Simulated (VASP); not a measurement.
VBi2ClO4: single point with PBEsol

Crystal: VBi2ClO4.

```xyz
8
Lattice="3.6738 0.0000 0.0000 0.0000 3.6738 0.0000 0.0000 0.0000 8.6840" Properties=species:S:1:pos:R:3 pbc="T T T"
O     1.8369    0.0000    7.5116
O     0.0000    1.8369    7.5116
O     1.8369    0.0000    1.1724
O     0.0000    1.8369    1.1724
V     0.0000    0.0000    0.0000
Cl    0.0000    0.0000    4.3420
Bi    1.8369    1.8369    6.3065
Bi    1.8369    1.8369    2.3775
```

The cell was built by a generator and needn't be a form met in nature.

```json
{"Program": "VASP 6.6.1", "Task": "single point", "Functional": "PBEsol", "Potentials or basis": "VASP PAW PBE potentials, release 64 (O, V_sv, Cl, Bi_d)", "Cutoff": "520 eV", "k mesh": "8 × 8 × 4", "Occupations": "gaussian, width 0.0742 eV", "Spin": "no spin polarisation", "Dipole correction": "no", "Further INCAR settings": "ALGO = Fast; EDIFF = 1e-06; NBANDS = 47"}
```

```json
{
  "Pressure": "0.2 GPa",
  "Largest force": "0.075 eV/Å",
  "Band gap on the k mesh": "none (metal or under the smearing width)"
}
```

Forces in eV/Å, atoms in the order of the input:
```
O    0.000  0.000  0.017
O    0.000  0.000  0.017
O    0.000  0.000 -0.017
O    0.000  0.000 -0.017
V    0.000  0.000  0.000
Cl   0.000  0.000  0.000
Bi   0.000  0.000 -0.075
Bi   0.000  0.000  0.075
```

Levels at points of the mesh, in eV from the Fermi level:
| k point | band 33 | band 34 | band 35 | band 36 | band 37 | band 38 | band 39 | band 40 | band 41 | band 42 |
| --- | --- | --- | --- | --- | --- | --- | --- | --- | --- | --- |
| (0.00, 0.00, 0.00) | -3.40 | -3.40 | -2.80 | -2.19 | -0.56 | -0.21 | 0.37 | 1.78 | 1.78 | 1.87 |
| (0.50, 0.00, 0.00) | -4.03 | -3.72 | -2.85 | -2.66 | -0.21 | -0.07 | 0.11 | 1.10 | 2.16 | 2.44 |
| (0.50, 0.50, 0.00) | -3.99 | -3.08 | -2.78 | -2.41 | -0.18 | -0.09 | 0.36 | 0.36 | 1.96 | 2.07 |
| (0.00, 0.00, 0.50) | -3.41 | -3.41 | -2.87 | -2.81 | -0.21 | 0.15 | 0.37 | 1.74 | 1.88 | 1.91 |
| (0.50, 0.00, 0.50) | -4.19 | -4.04 | -3.95 | -2.17 | -0.19 | 0.13 | 1.03 | 1.11 | 1.37 | 2.16 |
| (0.50, 0.50, 0.50) | -3.99 | -3.08 | -2.78 | -2.41 | -0.07 | 0.26 | 0.68 | 0.68 | 0.87 | 0.87 |

It took 2.9 min on 1 thread of Intel(R) Xeon(R) 6975P-C (Granite Rapids), with other jobs on the host, peak memory 0.38 GiB.

Caveat: the PAW data sets were made with another functional, which shifts forces and pressure a little; spin-orbit coupling is left out, which moves the levels of the heavy elements; the run has no spin polarisation; semilocal functionals often make such compounds metallic where correlation or magnetic order opens a gap, which also shifts bond lengths. With open d or f shells a metallic result of PBEsol can be an artefact of self-interaction; +U or a hybrid may open a gap.
